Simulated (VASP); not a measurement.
Method: PBEsol GGA, VASP's PBE PAW potentials (set 64) (plane waves; VASP).

The input files of a VASP run:

### POSCAR
```
Zr2Si
1
   -3.2637100000     3.2637100000     2.6204030000
    3.2637100000    -3.2637100000     2.6204030000
    3.2637100000     3.2637100000    -2.6204030000
Zr Si
4 2
Direct
  0.1579900000   0.6579900000   0.8159800000
  0.8420100000   0.3420100000   0.1840200000
  0.6579900000   0.8420100000   0.5000000000
  0.3420100000   0.1579900000   0.5000000000
  0.7500000000   0.7500000000   0.0000000000
  0.2500000000   0.2500000000   0.0000000000
```

KPOINTS:
```
Automatic mesh
0
Gamma
6 6 6
0 0 0
```

**INCAR**
```
! general
SYSTEM  = Zr2Si
PREC    = Accurate
ENCUT   = 300
LREAL   = .False.
LASPH   = .True.

! electronic loop
EDIFF   = 1E-6
NELM    = 100
ALGO    = Normal
LMAXMIX = 4

! smearing
ISMEAR  = 0
SIGMA   = 0.136

! functional
GGA     = PS

! ions
ISIF    = 2

! output
LWAVE   = .False.
LCHARG  = .False.
```

POTCAR, in this order: Zr_sv Si (PBE.64 set). Program: vasp_std.

Output

OSZICAR:
```
       N       E                     dE             d eps       ncg     rms          rms(c)
DAV:   1     0.373235560600E+03    0.37324E+03   -0.22478E+04  2020   0.112E+03
DAV:   2    -0.175550869350E+02   -0.39079E+03   -0.38641E+03  2297   0.368E+02
DAV:   3    -0.536985472172E+02   -0.36143E+02   -0.35845E+02  3336   0.771E+01
DAV:   4    -0.557457636698E+02   -0.20472E+01   -0.20430E+01  2815   0.190E+01
DAV:   5    -0.558184581932E+02   -0.72695E-01   -0.72667E-01  2949   0.323E+00    0.283E+01
DAV:   6    -0.531233912990E+02    0.26951E+01   -0.83391E+00  2161   0.133E+01    0.113E+01
DAV:   7    -0.528842390410E+02    0.23915E+00   -0.19794E+00  3091   0.626E+00    0.271E+00
DAV:   8    -0.528648716748E+02    0.19367E-01   -0.22924E-01  2558   0.194E+00    0.101E+00
DAV:   9    -0.528634261546E+02    0.14455E-02   -0.27266E-02  2458   0.759E-01    0.363E-01
DAV:  10    -0.528631018555E+02    0.32430E-03   -0.57479E-03  2659   0.444E-01    0.555E-02
DAV:  11    -0.528631077849E+02   -0.59294E-05   -0.19021E-04  2630   0.718E-02    0.349E-02
DAV:  12    -0.528631022590E+02    0.55259E-05   -0.22596E-05  2363   0.243E-02    0.699E-03
DAV:  13    -0.528631027357E+02   -0.47669E-06   -0.31623E-06  1858   0.970E-03
   1 F= -.52863103E+02 E0= -.52853077E+02  d E =-.200520E-01
```

**OUTCAR**
```
------------------------ aborting loop because EDIFF is reached ----------------------------------------
  FORCE on cell =-STRESS in cart. coord.  units (eV):
  Direction    XX          YY          ZZ          XY          YZ          ZX
  --------------------------------------------------------------------------------------
  Total        1.1035822      1.1035822      1.0201049      0.0000000      0.0000000      0.0000000
  in kB       15.8366770     15.8366770     14.6387569      0.0000000      0.0000000      0.0000000
  external PRESSURE =      15.4373703 kB  Pullay stress =       0.0000000 kB
  volume of cell :      111.65
      direct lattice vectors                 reciprocal lattice vectors
    -3.263710000  3.263710000  2.620403000     0.000000000  0.153199886  0.190810345
     3.263710000 -3.263710000  2.620403000     0.153199886  0.000000000  0.190810345
     3.263710000  3.263710000 -2.620403000     0.153199886  0.153199886  0.000000000
 POSITION                                       TOTAL-FORCE (eV/Angst)
 -----------------------------------------------------------------------------------
      4.29498      1.03127     -0.00000        -0.062217     -0.062217      0.000000
     -1.03127      2.23244      2.62040         0.062217      0.062217     -0.000000
      2.23244      1.03127      2.62040         0.062217     -0.062217      0.000000
      1.03127      2.23244      0.00000        -0.062217      0.062217     -0.000000
      0.00000      0.00000      3.93060        -0.000000      0.000000     -0.000000
      0.00000      0.00000      1.31020        -0.000000     -0.000000     -0.000000
 -----------------------------------------------------------------------------------
    total drift:                               -0.000000     -0.000000     -0.000000
  FREE ENERGIE OF THE ION-ELECTRON SYSTEM (eV)
  ---------------------------------------------------
  free  energy   TOTEN  =       -52.8631027357 eV

  energy  without entropy=      -52.8430507350  energy(sigma->0) =      -52.85307674
```
(Selected blocks of OUTCAR.)

At this cut-off the stress carries a Pulay error, which pulls relaxed volumes low.

The structure comes from a computed database's Zr2Si entry (I4/mcm); how it stands against other phases isn't given here. The cell was not relaxed at this level. The run is one of a series of settings (GGA = PS, POTCAR Zr_sv Si (PBE.64 set) against the base run), some of them coarse on purpose.
